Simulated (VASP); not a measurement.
Data:

```yaml
crystal:
  lattice:
    - [4.15490, 0.00000, 0.00000]
    - [0.00000, 4.15490, 0.00000]
    - [0.00000, 0.00000, 4.15490]
  atoms:
    - { symbol: Ba, position: [0.00000, 0.00000, 0.00000] }
    - { symbol: Hf, position: [0.50000, 0.50000, 0.50000] }
    - { symbol: O, position: [0.50000, 0.00000, 0.50000] }
    - { symbol: O, position: [0.00000, 0.50000, 0.50000] }
    - { symbol: O, position: [0.50000, 0.50000, 0.00000] }
```

The numbers are results of PBEsol GGA, VASP's PBE PAW potentials (set 64) (plane waves; VASP), not measurements. Numerical set-up: 600 eV cut-off, 8×8×8 Γ-centred mesh, Gaussian smearing of 0.050 eV, potentials Ba_sv Hf_pv O.

Unless said otherwise, spin-orbit coupling is left out, though it shifts the bands of the heavy elements here.

Each row applies one change to this cell, which was relaxed at other settings and keeps the small stress of the first row; at a fixed cut-off the stress holds a Pulay part, so it need not integrate to ΔE exactly. Stress is in GPa, positive when the cell is compressed; gaps are those on the k-mesh, and 0.00 means metallic.

| change | ΔE (meV/atom) | σxx | σyy | σzz | largest shear component, with its sign (GPa) | largest force (eV/Å) | gap (eV) |
|---|---|---|---|---|---|---|---|
| none | 0.0 | -0.18 | -0.18 | -0.18 | 0.00 | 0.000 | 3.50 |
| shear strain γ_xy = +0.5 % | 0.1 | -0.18 | -0.18 | -0.18 | -0.49 | 0.000 | 3.48 |
| shear strain γ_xy = -0.5 % | 0.1 | -0.18 | -0.18 | -0.18 | 0.49 | 0.000 | 3.48 |
| shear strain γ_xy = +1.0 % | 0.4 | -0.17 | -0.17 | -0.17 | -0.97 | 0.000 | 3.45 |
| shear strain γ_xy = -1.0 % | 0.4 | -0.17 | -0.17 | -0.17 | 0.97 | 0.000 | 3.45 |
| shear strain γ_xy = +1.5 % | 1.0 | -0.16 | -0.16 | -0.17 | -1.46 | 0.000 | 3.43 |
| shear strain γ_xy = -1.5 % | 1.0 | -0.16 | -0.16 | -0.16 | 1.46 | 0.000 | 3.43 |
| shear strain γ_xy = +2.0 % | 1.7 | -0.15 | -0.15 | -0.16 | -1.94 | 0.000 | 3.40 |
| shear strain γ_xy = -2.0 % | 1.7 | -0.15 | -0.15 | -0.16 | 1.94 | 0.000 | 3.40 |
| shear strain γ_xy = +2.5 % | 2.7 | -0.14 | -0.14 | -0.15 | -2.43 | 0.000 | 3.38 |
| shear strain γ_xy = -2.5 % | 2.7 | -0.14 | -0.14 | -0.15 | 2.43 | 0.000 | 3.38 |
| shear strain γ_xy = +3.0 % | 3.9 | -0.12 | -0.12 | -0.14 | -2.92 | 0.000 | 3.35 |
| shear strain γ_xy = -3.0 % | 3.9 | -0.12 | -0.12 | -0.13 | 2.92 | 0.000 | 3.36 |

Failed runs are left out, and for metals the shear rows, which the mesh's noise covers.

The compound is BaHfO3 in the cubic perovskite structure.
